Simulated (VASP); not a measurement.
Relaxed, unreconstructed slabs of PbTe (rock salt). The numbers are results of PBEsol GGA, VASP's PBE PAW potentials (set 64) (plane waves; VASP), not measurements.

Slab and bulk use different k-meshes, so the surface energy is good to a few per cent at best.

### Question
Order the faces (110) [8 atoms], (100) [8 atoms] by surface energy, lowest first.

### Answer
(100) [8 atoms] (0.22 J/m²), (110) [8 atoms] (0.30 J/m²)

Runs of the series that failed, ran out of time, didn't relax or are held back are left out, and each face is given by its thickest slab.

The cell is a thin slab with vacuum, built from PbTe (rock salt).
